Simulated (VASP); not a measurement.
Level of theory: PBE GGA, VASP's PBE PAW potentials (set 64) (plane waves; VASP).

The input files of a VASP run:

INCAR:
```
# general
SYSTEM =SiNi2
PREC   =Accurate
ENCUT  =300   # plane-wave cut-off (eV)
LREAL  =Auto   # projection in real space or not
LASPH  =T

# electronic loop
EDIFF  =1E-6
NELM   =100   # most electronic steps
ALGO   =Normal   # blocked Davidson
LMAXMIX=4   # l cut-off of mixed one-centre charges

# smearing
ISMEAR =1   # Methfessel-Paxton
SIGMA  =0.1   # width (eV)

# functional
GGA    =PE   # PBE

# ions
ISIF   =2

# output
LWAVE  =F
LCHARG =F
```

POSCAR:
```
SiNi2
4.856780
  1.0000000000   0.0000000000   0.0000000000
  0.0000000000   0.7501573059   0.0000000000
  0.0000000000   0.0000000000   2.8413228518
Si Ni
8 16
Cart
  0.2908000000   0.1875393265   0.8713484790
  0.2908000000   0.1875393265   2.2920099048
  0.7092000000   0.5626179794   0.5493129469
  0.7092000000   0.5626179794   1.9699743728
  0.2092000000   0.5626179794   0.1610177660
  0.2092000000   0.5626179794   1.5816791919
  0.7908000000   0.1875393265   1.2596436599
  0.7908000000   0.1875393265   2.6803050858
  0.4578800000   0.1875393265   0.4158986324
  0.4578800000   0.1875393265   1.8365600583
  0.5421200000   0.5626179794   1.0047627935
  0.5421200000   0.5626179794   2.4254242193
  0.0421200000   0.5626179794   1.1262293454
  0.0421200000   0.5626179794   2.5468907713
  0.9578800000   0.1875393265   0.2944320805
  0.9578800000   0.1875393265   1.7150935064
  0.3288500000   0.1875393265   1.3347824427
  0.3288500000   0.1875393265   2.7554438686
  0.6711500000   0.5626179794   0.0858789832
  0.6711500000   0.5626179794   1.5065404091
  0.1711500000   0.5626179794   0.6244517297
  0.1711500000   0.5626179794   2.0451131556
  0.8288500000   0.1875393265   0.7962096961
  0.8288500000   0.1875393265   2.2168711220
```

File KPOINTS:
```
Automatic mesh
0
Gamma
5 6 2
0 0 0
```

POTCAR, in this order: Si Ni (PBE.64 set). Program: vasp_std.

Output

OUTCAR:
```
 ion  position               nearest neighbor table
   1  0.291  0.250  0.307-  21 2.26  21 2.26  17 2.26  23 2.27  11 2.29  11 2.29   9 2.36  13 2.51
                            13 2.51  23 2.64   7 3.07   7 3.07   3 3.15   3 3.15
   2  0.291  0.250  0.807-  22 2.26  22 2.26  18 2.26  24 2.27  12 2.29  12 2.29  10 2.36  14 2.51
                            14 2.51  24 2.64   8 3.07   8 3.07   4 3.15   4 3.15
   3  0.709  0.750  0.193-  23 2.26  23 2.26  19 2.26  21 2.27   9 2.29   9 2.29  11 2.36  15 2.51
                            15 2.51  21 2.64   5 3.07   5 3.07   1 3.15   1 3.15
   4  0.709  0.750  0.693-  24 2.26  24 2.26  20 2.26  22 2.27  10 2.29  10 2.29  12 2.36  16 2.51
                            16 2.51  22 2.64   6 3.07   6 3.07   2 3.15   2 3.15
   5  0.209  0.750  0.057-  18 2.26  18 2.26  21 2.26  19 2.27  15 2.29  15 2.29  14 2.36   9 2.51
                             9 2.51  19 2.64   3 3.07   3 3.07   8 3.15   8 3.15
   6  0.209  0.750  0.557-  17 2.26  17 2.26  22 2.26  20 2.27  16 2.29  16 2.29  13 2.36  10 2.51
                            10 2.51  20 2.64   4 3.07   4 3.07   7 3.15   7 3.15
   7  0.791  0.250  0.443-  20 2.26  20 2.26  23 2.26  17 2.27  13 2.29  13 2.29  16 2.36  11 2.51
                            11 2.51  17 2.64   1 3.07   1 3.07   6 3.15   6 3.15
   8  0.791  0.250  0.943-  19 2.26  19 2.26  24 2.26  18 2.27  14 2.29  14 2.29  15 2.36  12 2.51
                            12 2.51  18 2.64   2 3.07   2 3.07   5 3.15   5 3.15
   9  0.458  0.250  0.146-   3 2.29   3 2.29   1 2.36  15 2.50  15 2.50  21 2.51  21 2.51   5 2.51
                             5 2.51  18 2.52  23 2.58  19 2.64  19 2.64
  10  0.458  0.250  0.646-   4 2.29   4 2.29   2 2.36  16 2.50  16 2.50  22 2.51  22 2.51   6 2.51
                             6 2.51  17 2.52  24 2.58  20 2.64  20 2.64
  11  0.542  0.750  0.354-   1 2.29   1 2.29   3 2.36  13 2.50  13 2.50  23 2.51  23 2.51   7 2.51
                             7 2.51  20 2.52  21 2.58  17 2.64  17 2.64
  12  0.542  0.750  0.854-   2 2.29   2 2.29   4 2.36  14 2.50  14 2.50  24 2.51  24 2.51   8 2.51
                             8 2.51  19 2.52  22 2.58  18 2.64  18 2.64
...
```

OSZICAR:
```
       N       E                     dE             d eps       ncg     rms          rms(c)
DAV:   1     0.124565429198E+04    0.12457E+04   -0.55270E+04  5520   0.144E+03
DAV:   2    -0.160826564435E+02   -0.12617E+04   -0.12101E+04  5520   0.375E+02
DAV:   3    -0.157378263197E+03   -0.14130E+03   -0.13056E+03  5598   0.147E+02
DAV:   4    -0.164449313272E+03   -0.70711E+01   -0.69250E+01  6656   0.325E+01
DAV:   5    -0.164673907950E+03   -0.22459E+00   -0.22398E+00  6904   0.553E+00    0.506E+01
DAV:   6    -0.164694236431E+03   -0.20328E-01   -0.38280E+02  6542   0.130E+02    0.405E+01
DAV:   7    -0.142976585248E+03    0.21718E+02   -0.11257E+02  6124   0.806E+01    0.133E+01
DAV:   8    -0.145876138984E+03   -0.28996E+01   -0.19765E+01  8015   0.512E+01    0.180E+01
DAV:   9    -0.143657276975E+03    0.22189E+01   -0.10617E+01  7303   0.561E+01    0.795E+00
DAV:  10    -0.143035614028E+03    0.62166E+00   -0.17650E+00  7303   0.178E+01    0.190E+00
DAV:  11    -0.143066180483E+03   -0.30566E-01   -0.48542E-01  6045   0.356E+00    0.101E+00
DAV:  12    -0.143062189730E+03    0.39908E-02   -0.25452E-02  5866   0.954E-01    0.587E-01
DAV:  13    -0.143059638089E+03    0.25516E-02   -0.21394E-02  7530   0.943E-01    0.227E-01
DAV:  14    -0.143059155502E+03    0.48259E-03   -0.21986E-03  7757   0.376E-01    0.208E-01
DAV:  15    -0.143059124853E+03    0.30649E-04   -0.35529E-04  6125   0.128E-01    0.143E-01
DAV:  16    -0.143059092309E+03    0.32544E-04   -0.31792E-05  8098   0.217E-02    0.982E-02
DAV:  17    -0.143059031355E+03    0.60954E-04   -0.12259E-04  7405   0.713E-02    0.430E-02
DAV:  18    -0.143059031445E+03   -0.89283E-07   -0.16237E-05  6660   0.204E-02    0.279E-02
DAV:  19    -0.143059030929E+03    0.51542E-06   -0.48898E-06  4494   0.161E-02
   1 F= -.14305903E+03 E0= -.14305354E+03  d E =-.164828E-01
```

File OUTCAR:
```
------------------------ aborting loop because EDIFF is reached ----------------------------------------
  FORCE on cell =-STRESS in cart. coord.  units (eV):
  Direction    XX          YY          ZZ          XY          YZ          ZX
  --------------------------------------------------------------------------------------
  Total       27.4001794     31.8397313     29.7509741     -0.0000000      0.0000000      0.0000000
  in kB      179.7818174    208.9112147    195.2061745     -0.0000000      0.0000000      0.0000000
  external PRESSURE =     194.6330689 kB  Pullay stress =       0.0000000 kB
  volume of cell :      244.18
      direct lattice vectors                 reciprocal lattice vectors
     4.856780000  0.000000000  0.000000000     0.205897735  0.000000000  0.000000000
     0.000000000  3.643349000  0.000000000     0.000000000  0.274472745  0.000000000
     0.000000000  0.000000000 13.799680000     0.000000000  0.000000000  0.072465448
 POSITION                                       TOTAL-FORCE (eV/Angst)
 -----------------------------------------------------------------------------------
      1.41235      0.91084      4.23195         0.085146     -0.000000      0.004523
      1.41235      0.91084     11.13179         0.085146     -0.000000      0.004523
      3.44443      2.73251      2.66789        -0.085146     -0.000000     -0.004523
      3.44443      2.73251      9.56773        -0.085146     -0.000000     -0.004523
      1.01604      2.73251      0.78203        -0.085146     -0.000000      0.004523
      1.01604      2.73251      7.68187        -0.085146      0.000000      0.004523
      3.84074      0.91084      6.11781         0.085146     -0.000000     -0.004523
      3.84074      0.91084     13.01765         0.085146     -0.000000     -0.004523
      2.22382      0.91084      2.01993        -0.026137      0.000000     -0.114136
      2.22382      0.91084      8.91977        -0.026137      0.000000     -0.114136
      2.63296      2.73251      4.87991         0.026137      0.000000      0.114136
      2.63296      2.73251     11.77975         0.026137      0.000000      0.114136
      0.20457      2.73251      5.46985         0.026137     -0.000000     -0.114136
      0.20457      2.73251     12.36969         0.026137     -0.000000     -0.114136
      4.65221      0.91084      1.42999        -0.026137     -0.000000      0.114136
      4.65221      0.91084      8.32983        -0.026137      0.000000      0.114136
      1.59715      0.91084      6.48274        -0.026899     -0.000000     -0.015700
      1.59715      0.91084     13.38258        -0.026899      0.000000     -0.015700
      3.25963      2.73251      0.41710         0.026899     -0.000000      0.015700
      3.25963      2.73251      7.31694         0.026899     -0.000000      0.015700
      0.83124      2.73251      3.03282         0.026899      0.000000     -0.015700
      0.83124      2.73251      9.93266         0.026899     -0.000000     -0.015700
      4.02554      0.91084      3.86702        -0.026899     -0.000000      0.015700
      4.02554      0.91084     10.76686        -0.026899     -0.000000      0.015700
 -----------------------------------------------------------------------------------
    total drift:                                0.000000      0.000000     -0.000000
  FREE ENERGIE OF THE ION-ELECTRON SYSTEM (eV)
  ---------------------------------------------------
  free  energy   TOTEN  =      -143.0590309291 eV

  energy  without entropy=     -143.0425480993  energy(sigma->0) =     -143.05353665
```
(Selected blocks of OUTCAR.)

At this cut-off the stress carries a Pulay error, which pulls relaxed volumes low.

The structure is a computed database's SiNi2 entry (Pnma), compressed on purpose and doubled along c; how it stands against other phases isn't given here. The cell was not relaxed, and the large positive pressure comes mainly from the compression. The base run has the single cell, a 5×6×4 Γ-centred mesh and LREAL = .FALSE.; here the mesh is halved along c to match the doubled cell, and LREAL is Auto. The run is not spin-polarised, so no magnetic state was tried.
